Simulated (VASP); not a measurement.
Calculation: PBE GGA, VASP's PBE PAW potentials (set 64) (plane waves; VASP).

VASP ran on this input.

File POSCAR:
```
Li2Se
1
    0.0075037233     3.0014893290     3.0014893290
    3.0014893290     0.0075037233     3.0014893290
    3.0089930523     3.0089930523     0.0000000000
Li Se
2 1
Direct
  0.2500000000   0.2500000000   0.2500000000
  0.7500000000   0.7500000000   0.7500000000
  0.0000000000   1.0000000000   0.0000000000
```

INCAR:
```
ENCUT=600   ! plane-wave cut-off (eV)
NSW=30   ! most ionic steps
ISIF=2
LCHARG=.FALSE.
PREC=Accurate
LREAL=.FALSE.   ! projection in real space or not
LWAVE=.FALSE.
LMAXMIX=4   ! l cut-off of mixed one-centre charges
IBRION=2   ! conjugate gradients
EDIFF=1E-7   ! SCF stop (eV)
NELM=100   ! most electronic steps
SIGMA=0.05   ! width (eV)
ALGO=Normal   ! blocked Davidson
SYSTEM=Li2Se
EDIFFG=-0.01   ! ionic stop
ISMEAR=0   ! Gaussian
GGA=PE
LASPH=.TRUE.   ! aspherical one-centre terms
```

KPOINTS:
```
Automatic mesh
0
Gamma
8 8 8
0 0 0
```

POTCAR, in this order: Li_sv Se (PBE.64 set). Program: vasp_std.

Question: What does the run give for the energy per atom (σ→0)?

Answer: 
| Quantity | Value |
|---|---|
| energy per atom (σ→0) | -3.711 eV/atom |

File OSZICAR:
```
...
DAV:   7    -0.111239877520E+02    0.13907E-01   -0.15881E-01  2576   0.193E+00    0.728E-01
DAV:   8    -0.111317996050E+02   -0.78119E-02   -0.21540E-02  2376   0.102E+00    0.199E-01
DAV:   9    -0.111319129781E+02   -0.11337E-03   -0.14921E-03  2778   0.223E-01    0.967E-02
DAV:  10    -0.111322413691E+02   -0.32839E-03   -0.61807E-04  2080   0.153E-01    0.388E-02
DAV:  11    -0.111322437785E+02   -0.24094E-05   -0.33872E-05  2666   0.406E-02    0.604E-03
DAV:  12    -0.111322482472E+02   -0.44687E-05   -0.83921E-06  2116   0.194E-02    0.129E-03
DAV:  13    -0.111322482420E+02    0.52004E-08   -0.10064E-07  2864   0.300E-03
   1 F= -.11132248E+02 E0= -.11132248E+02  d E =-.111322E+02
```

The compound is Li2Se in the antifluorite structure. This cell was strained or had an atom moved on purpose.
